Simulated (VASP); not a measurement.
All values below come from PBE GGA, VASP's PBE PAW potentials (set 64) (plane waves; VASP).

The input files of a VASP run:

File KPOINTS:
```
Automatic
0
Gamma
5 5 7
0 0 0
```

INCAR:
```
ALGO  =  Normal
EDIFF  =  1E-6
ENCUT  =  400
GGA  =  PE
ISIF  =  2
ISMEAR  =  -1
LASPH  =  .True.
LCHARG  =  .False.
LMAXMIX  =  6
LREAL  =  .False.
LWAVE  =  .False.
NELM  =  100
PREC  =  Accurate
SIGMA  =  0.1
SYSTEM  =  IrO2
```

### POSCAR
```
IrO2
1
    4.5053100000     0.0000000000     0.0000000000
    0.0000000000     4.5053100000     0.0000000000
    0.0000000000     0.0000000000     3.1767100000
Ir O
2 4
Direct
  0.5113400000   0.5033870000   0.5168830000
 -0.0151540000  -0.0086120000  -0.0313670000
  0.6716770000   0.7060310000   0.0000840000
  0.3068920000   0.3016600000   0.0221270000
  0.8200300000   0.1756360000   0.4783500000
  0.2052160000   0.8218980000   0.5139230000
```

POTCAR, in this order: Ir O (PBE.64 set). Program: vasp_std.

Output

File OSZICAR:
```
       N       E                     dE             d eps       ncg     rms          rms(c)
DAV:   1     0.398654262620E+03    0.39865E+03   -0.18756E+04  4416   0.135E+03
DAV:   2    -0.883139910832E+00   -0.39954E+03   -0.39106E+03  4562   0.433E+02
DAV:   3    -0.479478271724E+02   -0.47065E+02   -0.45953E+02  6367   0.142E+02
DAV:   4    -0.495728502638E+02   -0.16250E+01   -0.16101E+01  5481   0.266E+01
DAV:   5    -0.496199859329E+02   -0.47136E-01   -0.47073E-01  5928   0.455E+00    0.511E+01
DAV:   6    -0.425206759305E+02    0.70993E+01   -0.52228E+01  6658   0.632E+01    0.241E+01
DAV:   7    -0.418297676233E+02    0.69091E+00   -0.76882E+00  6750   0.318E+01    0.155E+01
DAV:   8    -0.418113111113E+02    0.18457E-01   -0.24188E+00  7392   0.134E+01    0.489E+00
DAV:   9    -0.416779879116E+02    0.13332E+00   -0.12532E+00  7388   0.900E+00    0.128E+00
DAV:  10    -0.416697488945E+02    0.82390E-02   -0.75015E-02  7197   0.243E+00    0.407E-01
DAV:  11    -0.416690398901E+02    0.70900E-03   -0.35366E-03  5163   0.540E-01    0.263E-01
DAV:  12    -0.416684830902E+02    0.55680E-03   -0.30363E-03  6954   0.509E-01    0.101E-01
DAV:  13    -0.416684103288E+02    0.72761E-04   -0.40060E-04  6413   0.181E-01    0.670E-02
DAV:  14    -0.416684238502E+02   -0.13521E-04   -0.21386E-04  5391   0.109E-01    0.376E-02
DAV:  15    -0.416684251610E+02   -0.13108E-05   -0.25208E-05  5643   0.459E-02    0.122E-02
DAV:  16    -0.416684249164E+02    0.24464E-06   -0.65749E-06  4717   0.189E-02
   1 F= -.41668425E+02 E0= -.41615391E+02  d E =-.106067E+00
```

### OUTCAR
```
------------------------ aborting loop because EDIFF is reached ----------------------------------------
  FORCE on cell =-STRESS in cart. coord.  units (eV):
  Direction    XX          YY          ZZ          XY          YZ          ZX
  --------------------------------------------------------------------------------------
  Total        0.1965824      0.5058489      3.2917497      0.3298040      1.5180727     -0.3556005
  in kB        4.8845913     12.5691079     81.7919311      8.1948238     37.7203951     -8.8358032
  external PRESSURE =      33.0818768 kB  Pullay stress =       0.0000000 kB
  volume of cell :       64.48
      direct lattice vectors                 reciprocal lattice vectors
     4.505310000  0.000000000  0.000000000     0.221960309  0.000000000  0.000000000
     0.000000000  4.505310000  0.000000000     0.000000000  0.221960309  0.000000000
     0.000000000  0.000000000  3.176710000     0.000000000  0.000000000  0.314791089
  FREE ENERGIE OF THE ION-ELECTRON SYSTEM (eV)
  ---------------------------------------------------
  free  energy   TOTEN  =       -41.6684249164 eV

  energy  without entropy=      -41.5623577566  energy(sigma->0) =      -41.61539134
```
(Selected blocks of OUTCAR.)

At this cut-off the stress carries a Pulay error, which pulls relaxed volumes low.

The structure comes from a computed database's IrO2 entry; how it stands against other phases isn't given here. The cell was not relaxed at this level.
